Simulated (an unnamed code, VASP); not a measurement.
**Two plane-wave programs on MgBe2S3**

```
Mg Be S
1.0
     4.01657    0.00000    0.00000
     0.00000    4.01657    0.00000
     0.00000    0.00000    6.09649
Mg Be S
1 2 3
Direct
  0.00000 0.00000 0.00000
  0.50000 0.00000 0.50000
  0.00000 0.50000 0.50000
  0.50000 0.50000 0.77639
  0.50000 0.50000 0.22361
  0.50000 0.50000 0.50000
```

Alike in both runs: task relaxation of cell and atoms; functional PBE; k mesh 4 × 4 × 4; occupations gaussian, width 0.1 eV; no spin polarisation.

|  | VASP | unnamed code |
| --- | --- | --- |
| version | VASP 6.6.1 | unnamed code |
| potentials or method | VASP PAW PBE potentials, release 64 (Mg, Be, S) | scalar-relativistic, plane waves, PAW |
| plane-wave cutoff (eV) | 600 | 420 |
| valence electrons in the cell | 24 | 32 |

|  | VASP | unnamed code | unnamed code less VASP |
| --- | --- | --- | --- |
| gap on the k mesh at the Fermi level, each at its own relaxed structure (eV) | none | none | - |
| relaxed volume (Å³/atom) | 20.82 | 20.85 | +0.035 |
| relaxed cell length with the largest relative difference (Å) | 3.860 | 3.864 | +0.0041 |
| energy change over the relaxation (meV/atom) | -1492 | -1522 | -30.2 |

A gap of «none» marks a metal or a gap that the smearing closes. The two sets of potentials don't hold the same shells in valence.

Caveats: the k mesh is coarse (spacing up to 0.39 Å⁻¹), so the values aren't converged; the volume moved by over 15 % (VASP).

Cost of the runs:

|  | VASP | unnamed code |
| --- | --- | --- |
| wall time | not given | 54 s |
| run on | 1 core | 1 thread |
| processor | Intel Xeon 6975P-C (Granite Rapids) | Arm Neoverse V1 |
| launch command | `mpirun -np 1 vasp_std > vasp.out` | `dft run input.yaml --threads 1 --pin off --max-ram 2560MiB --backend cpu --events-out ev --progress --plain --runs-dir out` |

Each time is that of a single run on a host shared with other jobs, which can slow it. The unnamed code's time covers its whole relaxation, of 16 steps. The unnamed code was a development build.
